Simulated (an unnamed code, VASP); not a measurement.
**Cross-check of MnTeSe (1T-MnSeTe bilayer, like faces together) between VASP and the unnamed code**

Aim: how closely do two programs agree when they are given the same cell, functional and k mesh? The structure shown is the end of the unnamed-code relaxation below.

Method: plane waves, with VASP 6.6.1 beside it; PBE with D3(BJ), in the unnamed code.

### 1. Set-up

The cell holds 6 atoms: 2 Te, 2 Mn and 2 Se. Its edges and angles: a = 3.640 Å, b = 3.640 Å, c = 48.841 Å, α = 90.0°, β = 90.0°, γ = 120.0°. Vacuum lies along c.

### 2. The unnamed code: relaxation, PBE with D3(BJ)

The unnamed code runs on its default PAW (the set named soft_2) files.

This run makes the geometry at which the two programs are then compared.

Contents of input.yaml:

```yaml
crystal:
  lattice:
    - [3.6372765, 0.0, 0.0]
    - [-1.81863825, 3.1499738496, 0.0]
    - [0.0, 0.0, 48.84051466]
  atoms:
    - { symbol: Te, position: [0.6666666667, 0.3333333333, 0.4084723541] }
    - { symbol: Mn, position: [0.0, 0.0, 0.4416002732], spin: 4.0 }
    - { symbol: Se, position: [0.3333333333, 0.6666666667, 0.4682640527] }
    - { symbol: Te, position: [0.0, 0.0, 0.5915276459] }
    - { symbol: Mn, position: [0.3333333333, 0.6666666667, 0.5583997268], spin: 4.0 }
    - { symbol: Se, position: [0.6666666667, 0.3333333333, 0.5317359473] }
  periodic: [true, true, false]
magnetization:
  spin_polarized: true
kpoints:
  mp_grid: { grid: [12, 12, 1] }
hamiltonian:
  xc: pbe
  dispersion: d3bj
scf:
  occupations: { method: fermi_dirac, width: 0.05 }
  convergence: { dr2_threshold: 1.0e-09 }
relax:
  f_tol: 0.004
  max_steps: 90
  cell: {}
output:
  write_potential: true
  write_density: true
  volumetric_format: npy
```

Launch:

```sh
> dft run input.yaml --threads 4 --pin off --max-ram 12288MiB --backend cpu --events-out ev --progress --plain --runs-dir out
```

Numbers of over 12 decimals in the logs are rounded to 6 here.

What it wrote:

```text
Warning: relax.cell: scf.convergence.dr2_threshold = 1e-9 eV is looser than the 1.67250605576e-10 eV advised for a relaxation that steers and ends on the stress (1e-10 eV for each atom of the cell: 6, times the square of relax.cell.stress_2d_tol = 0.05 N/m over 18.9 Å (the atoms' height at the walk's start and 5 Å past either face), 2.640e-2 GPa, over a crystal's default 0.05). What an SCF threshold leaves in a stress goes as its square root, and in the free energy as the threshold itself, and one threshold admits the most on a small cell: [figures from the program's tests cut] Set scf.convergence.dr2_threshold to 1.67250605576e-10 eV or tighter. [rest of the remark cut]
Engine: dft, x86_64-unknown-linux-gnu
Pseudopotentials: kind: paw
Pseudopotential: Te, paw, valence charge 16, recommended cutoff 420 eV (normal), Te.paw
Pseudopotential: Mn, paw, valence charge 15, recommended cutoff 420 eV (normal), Mn.paw
Pseudopotential: Se, paw, valence charge 16, recommended cutoff 420 eV (normal), Se.paw
Functional definition: PBE
  parameter kappa = 0.804
  parameter beta = 0.066725
  exchange = pbe_x(kappa = kappa, mu = beta*pi^2/3)
  correlation = pbe_c(beta = beta)
Crystal: 6 atoms, lattice volume = 559.582 Å³
Basis set: ecut = 420 eV, 10807 PW (Γ), exchange–correlation on 50×50×720 points (8 copies of the dense FFT grid, shifted against one another)
Bands: 62, of which v1, the nominal top of the filled ones, is band 47 counted from 1 (46 counted from 0)
Symmetry: 6 space group operations
Space group: P3m1 (ITA 156), of the structure as read, at distance tolerance 8.2e-5 Å
Magnetic group: BNS 156.49 (UNI 1279), of the structure as read, at distance tolerance 8.2e-5 Å
k-points: 19 of 144 (time reversal used)
Non-local potential: Te, projectors of the file, l = 0: 2, l = 1: 2, l = 2: 2, l = 3: 2
Non-local potential: Mn, projectors of the file, l = 0: 3, l = 1: 2, l = 2: 3, l = 3: 1
Non-local potential: Se, projectors of the file, l = 0: 2, l = 1: 2, l = 2: 3, l = 3: 1
PAW form: soft (Blöchl's): semilocal exchange-correlation on the pseudo side does not see the compensation charge
PAW one-centre angular grid: Te, 590 points (default); XC on 64 Gauss nodes
PAW one-centre angular grid: Mn, 590 points (default); XC on 64 Gauss nodes
PAW one-centre angular grid: Se, 590 points (default); XC on 64 Gauss nodes
Initial density: superposition of atomic densities (neutral atoms: chi_scale 0, normalization atom)
Starting moments: Σ|m| = 8 μB on 2 of 6 sites
Initial wavefunctions: pseudopotential atomic-orbital guess
Functional: x = pbe(κ = 0.804, μ = 0.219515), c = pbe(β = 0.066725)
SCF iter   1: F=—  HF=-32698.856770 eV  |F-HF|=—  |Δ(HF+E_count)|=         —  Δρ=1.26e-2 (↑1.26e-2 ↓9.42e-3)  dr2=2.98e0  dr2_m=3.86e-1  M=6.227 μB ∫|m|=7.977 μB  β_m=0.30  ethr=3.10e-3  ⟨swp⟩=15.7  Hψ=14917  notcnv=0  defer=32
Mixer restart at iter 1: flushing history
preconditioner: auto → LDOS  [metal: Δε(μ)=0.021 eV  Ē_g=9.169 eV  σ=0.050 eV  W_gap=0.10  n_scr=60 (ndim 8)  ℏωp=9.7 eV  f_vac=0.733  D(μ)=1.69/eV (n_scr^D=10)]
spin=Collinear: LDOS preconditioning applied to the charge; magnetization (m = ρ↑ − ρ↓) channel mixes plain (no charge-response kernel on spin).
SCF iter   2: F=—  HF=-32698.901095 eV  |F-HF|=—  |Δ(HF+E_count)|=   4.43e-2  Δρ=8.50e-3 (↑8.50e-3 ↓7.01e-3)  dr2=7.66e-1  dr2_m=2.20e-1  M=6.190 μB ∫|m|=7.888 μB  β_m=0.50  ethr=3.10e-3  ⟨swp⟩=2.9  Hψ=3835  notcnv=0  defer=218
SCF iter   3: F=—  HF=-32699.404155 eV  |F-HF|=—  |Δ(HF+E_count)|=   5.03e-1  Δρ=5.04e-3 (↑5.04e-3 ↓3.55e-3)  dr2=3.66e-2  dr2_m=8.79e-2  M=6.060 μB ∫|m|=7.583 μB  β_m=0.59  ethr=8.15e-4  ⟨swp⟩=3.8  Hψ=3840  notcnv=0  defer=218
SCF iter   4: F=—  HF=-32699.573765 eV  |F-HF|=—  |Δ(HF+E_count)|=         —  Δρ=5.66e-3 (↑4.39e-3 ↓5.66e-3)  dr2=1.68e-2  dr2_m=1.28e-1  M=5.844 μB ∫|m|=7.031 μB  β_m=0.59  ethr=3.89e-5  ⟨swp⟩=3.9  Hψ=5840  notcnv=0  defer=224
SCF iter   5: F=—  HF=-32699.581635 eV  |F-HF|=—  |Δ(HF+E_count)|=   7.87e-3  Δρ=3.13e-3 (↑3.13e-3 ↓2.62e-3)  dr2=3.91e-3  dr2_m=4.18e-2  M=5.809 μB ∫|m|=6.906 μB  β_m=0.80  ethr=1.79e-5  ⟨swp⟩=3.4  Hψ=5037  notcnv=0  defer=223
SCF iter   6: F=—  HF=-32699.581577 eV  |F-HF|=—  |Δ(HF+E_count)|=   5.78e-5  Δρ=7.71e-4 (↑4.93e-4 ↓7.71e-4)  dr2=9.25e-3  dr2_m=2.21e-4  M=5.755 μB ∫|m|=6.777 μB  β_m=0.70  ethr=4.15e-6  ⟨swp⟩=3.0  Hψ=5297  notcnv=0  defer=223
[...]
WARN: The output density's exchange-correlation potential varies sharply where the density is thin. Do not read a vacuum level from v_tot or v_xc, or from such a field of the output density. On a cell that repeats whose density bears no net charge and no dipole along the vacuum's axis use v_es (v_loc + v_h of the components); under efield.dipole_correction with no amplitude use v_es + v_field, which holds any externa [...]
dispersion: the relaxed geometry stands within reach of a switch of an atom's C6, across which e_disp changes (each atom's share, over what another start of this relaxation can change, by strains that relax.cell.fix and crystal.periodic leave, which move a neighbour at the mean distance by 0.05 Å at the most, and each atom moved with its periodic images by 0.025 Å at the most, and none along a coordinate that relax.c [...]
SCF converged after 17 iterations
an eigenvalue changed by more than its tolerance at an iteration that met the thresholds in force, so the SCF went on 3 times, its first undamped step at iteration 14: the last check found none over its tolerance
Magnetization: 5.9393 μB (49.9697 up, 44.0303 down)
Absolute magnetization: 7.1281 μB (∫|ρ↑−ρ↓|, with the PAW one-centre terms)
Spin contamination: 0.4290 ħ² per cell (⟨S²⟩ above its minimum at these occupations)
Per-site moments (μB) at R_I (Å): [(-0.104036, 1.119404), (3.002451, 1.023632), (-0.078347, 1.023632), (-0.106080, 1.119338), (3.042321, 1.025067), (-0.083313, 1.025067)]
Free energy (F): -32699.998491 eV
Harris-Foulkes:  -32699.998491 eV  (|F-HF|=3.49e-10)
Internal energy: -32699.972885 eV  (E = F + TS)
E sigma→0 (E₀):  -32699.985688 eV
Entropy (-TS):   -0.025606 eV (-4.268 meV/atom)
Fermi energy:    -4.492852 eV
--- Per-component energies (eV) ---
  E_band       = -3205.244679
  E_kinetic    = 1201.681765
  E_local      = -612454.564411  (includes V_loc(G=0)·N_el)
  E_nonlocal   = -1321.346254
  E_hartree    = 305493.709817
  E_xc         = -681.970445
  E_vxc        = -692.410700  (∫ρ·V_xc dr)
  E_paw        = -15751.842668  (= ΣΔE_a)
  E_vpaw       = -926.020631  (= ΣTr[D̂ρ^β])
  E_aug_tail   = -0.001556  (compensation charges beyond the density's cutoff)
  E_ewald      = 290816.650232
  E_disp       = -2.289365  (pairwise vdW)
  E_smearing   = -0.025606  (= −TS)
  E_closure    = 0.000000  (closes the sum)
  Σ components = -32699.998491   (vs F -32699.998491, Δ=0.00e0)
--- Forces (eV/Å), atoms counted from 1 ---
  atom   1  Te     0.00000000    -0.00000000     0.00008589
  atom   2  Mn    -0.00000000     0.00000000     0.00073372
  atom   3  Se    -0.00000000     0.00000000    -0.00073442
  atom   4  Te     0.00000000    -0.00000000    -0.00163842
  atom   5  Mn    -0.00000000     0.00000000     0.00144272
  atom   6  Se    -0.00000000     0.00000000     0.00011021
  max |Σ_I F_I| component: 3.07e-7 eV/Å
--- 2D stress c σ (N/m, compression-positive) ---
       -0.002556       0.000000      -0.000000
       -0.000000      -0.002556      -0.000000
       -0.000000      -0.000000      -0.000000
  P = ½ c Tr σ = -0.0026 N/m
--- Band table (eV; the first three rows and the last of 38) ---
  k-point 0 ↑: bands = [... 43 lower, -6.9606, -6.3443, -4.5438, -4.2702, -4.2702, -3.9866, -3.9866, -2.5794, ... 11 higher]
  k-point 1 ↑: bands = [... 43 lower, -6.9260, -6.2048, -5.0878, -4.4483, -4.3816, -4.0805, -4.0759, -3.1228, ... 11 higher]
  k-point 2 ↑: bands = [... 43 lower, -6.9400, -5.9246, -5.7595, -5.3071, -4.6860, -4.5673, -4.3621, -4.0145, ... 11 higher]
  k-point 18 ↓: bands = [... 43 lower, -6.5955, -3.8180, -3.7760, -3.6388, -3.6056, -3.5578, -3.5384, -3.1689, ... 11 higher]
  the weakly bound empty levels are not read free of the cell's end (no_gap_told)
--- Relaxed structure (9 steps of the walk, 6 accepted, 1 SCFs on fresh bases) ---
  F+E_penalty+E_count = -32699.99849055 eV   max|allowed force component| = 1.638e-3 eV/Å   (the final SCF, on the basis selected at the relaxed cell)
  cell:  # Å, volume = 560.4411 Å³
    - [3.640069, 0, 0]
    - [-1.820034, 3.152392, 0]
    - [0, 0, 48.84051466]
  atoms:
    - { symbol: Te, position: [0.666667, 0.333333, 0.410072] }
    - { symbol: Mn, position: [0, 0, 0.445224] }
    - { symbol: Se, position: [0.333333, 0.666667, 0.472242] }
    - { symbol: Te, position: [0, 0, 0.589969] }
    - { symbol: Mn, position: [0.333333, 0.666667, 0.554822] }
    - { symbol: Se, position: [0.666667, 0.333333, 0.527670] }
```

Wall time 6 min (4 threads of Intel Xeon Platinum 8488C (Sapphire Rapids), shared host); peak memory 2.1 GiB.

### 3. VASP: single point, PBE with D3(BJ)

The same cell, functional, mesh and smearing now go to VASP, with its own data sets.

Lines of VASP's logs that name or quote its potential files are left out.

Contents of INCAR:

```
SYSTEM = MnTeSe
PREC = Accurate
ENCUT = 400
EDIFF = 1E-06
NELM = 200
ISMEAR = -1
SIGMA = 0.05
LREAL = .FALSE.
ALGO = Normal
GGA = PE
IVDW = 12
NBANDS = 38
ISPIN = 2
MAGMOM = -0.1 -0.11 3 3.04 -0.08 -0.08
LASPH = .TRUE.
LMAXMIX = 4
LORBIT = 11
LWAVE = .FALSE.
LCHARG = .FALSE.
ISIF = 2
LDIPOL = .TRUE.
IDIPOL = 3
DIPOL = 0.5 0.5 0.5
LVHAR = .TRUE.
GGA_COMPAT = .FALSE.
NELMDL = -8
KPAR = 2
```

Contents of POSCAR:

```
MnTeSe
1.0
    3.6400685019      0.0000000000      0.0000000000
   -1.8200342509      3.1523917941      0.0000000000
    0.0000000000      0.0000000000     48.8405146600
Te Mn Se
2 2 2
Direct
    0.6666666667      0.3333333333      0.4100722811
    0.0000000000      1.0000000000      0.5899688242
    0.0000000000      1.0000000000      0.4452240171
    0.3333333334      0.6666666666      0.5548222822
    0.3333333334      0.6666666666      0.4722422519
    0.6666666667      0.3333333333      0.5276703435
```

Contents of KPOINTS:

```
Automatic mesh
0
Gamma
12 12 1
0 0 0
```

The projector-augmented-wave data sets are Te, Mn_pv and Se (PBE family, release 64).

Launch:

```sh
> mpirun -np 2 vasp_std
```

What it wrote:

```text
[banner, memory and clock lines left out]
running    2 mpi-ranks, on    1 nodes
 distrk:  each k-point on    1 cores,    2 groups
 distr:  one band on    1 cores,    1 groups

 POSCAR found type information on POSCAR TeMnSe
 POSCAR found :  3 types and       6 ions
 LDA part: xc-table for (Slater+PW92), standard interpolation
 POSCAR, INCAR and KPOINTS ok, starting setup
 FFT: planning ... GRIDC
 FFT: planning ... GRID_SOFT
 FFT: planning ... GRID
 WAVECAR not read
 entering main loop
       N       E                     dE             d eps       ncg     rms          rms(c)
DAV:   1     0.295032276639E+03    0.29503E+03   -0.19979E+04  3488   0.798E+02
DAV:   2    -0.468330333015E+01   -0.29972E+03   -0.28408E+03  3582   0.221E+02
DAV:   3    -0.360265907256E+02   -0.31343E+02   -0.30532E+02  3616   0.657E+01
DAV:   4    -0.371289445671E+02   -0.11024E+01   -0.10990E+01  3672   0.137E+01
DAV:   5    -0.371495672425E+02   -0.20623E-01   -0.20619E-01  3812   0.198E+00
DAV:   6    -0.371502101003E+02   -0.64286E-03   -0.64274E-03  3904   0.339E-01
DAV:   7    -0.371502280179E+02   -0.17918E-04   -0.17917E-04  3958   0.500E-02
DAV:   8    -0.371502285637E+02   -0.54584E-06   -0.54585E-06  3140   0.764E-03    0.219E+01
DAV:   9    -0.537184010815E+02   -0.16568E+02   -0.85549E+01  3286   0.741E+01    0.610E+01
DAV:  10    -0.323981836847E+02    0.21320E+02   -0.36044E+01  3412   0.578E+01    0.876E+00
DAV:  11    -0.334014589160E+02   -0.10033E+01   -0.57287E+00  3502   0.128E+01    0.694E+00
DAV:  12    -0.343351082647E+02   -0.93365E+00   -0.10290E+01  3518   0.164E+01    0.124E+01
DAV:  13    -0.335210015497E+02    0.81411E+00   -0.13968E+01  3684   0.194E+01    0.634E+00
DAV:  14    -0.331431263533E+02    0.37788E+00   -0.13084E+00  3704   0.628E+00    0.237E+00
[...]
DAV:  43    -0.332745768739E+02   -0.17497E-04   -0.18077E-07  2082   0.161E-03    0.121E-03
DAV:  44    -0.332745933366E+02   -0.16463E-04   -0.10045E-07  2052   0.920E-04    0.118E-03
DAV:  45    -0.332746090692E+02   -0.15733E-04   -0.85287E-08  2090   0.922E-04    0.104E-03
DAV:  46    -0.332746228561E+02   -0.13787E-04   -0.76352E-08  2090   0.622E-04    0.607E-04
DAV:  47    -0.332746327287E+02   -0.98726E-05   -0.70112E-08  2060   0.547E-04    0.645E-04
DAV:  48    -0.332746389038E+02   -0.61751E-05   -0.33384E-08  2000   0.420E-04    0.418E-04
DAV:  49    -0.332746412113E+02   -0.23074E-05   -0.10576E-08  1954   0.243E-04    0.280E-04
DAV:  50    -0.332746421542E+02   -0.94292E-06   -0.40617E-09  1954   0.168E-04
   1 F= -.35564004E+02 E0= -.35551046E+02  d E =-.259161E-01  mag=     5.9340
```

Hardware: 2 MPI ranks of Intel Xeon Platinum 8559C (Emerald Rapids), shared host.

[end of part 1 of 2]

[Lines on the potential files, build, host, timing and source positions are cut from VASP's logs without a mark.]

[Logs are printed without paths, hosts, clocks, repeated set-up lines and the standing remarks that a program may print on its own settings, such as how far it seeks lower states.]

[Hosts, paths, dates, database ids (printed as entryN), source tags and the programs' standing remarks are cut or masked in the printed files.]

[VASP runs that did not converge can be left out without a line of their own.]
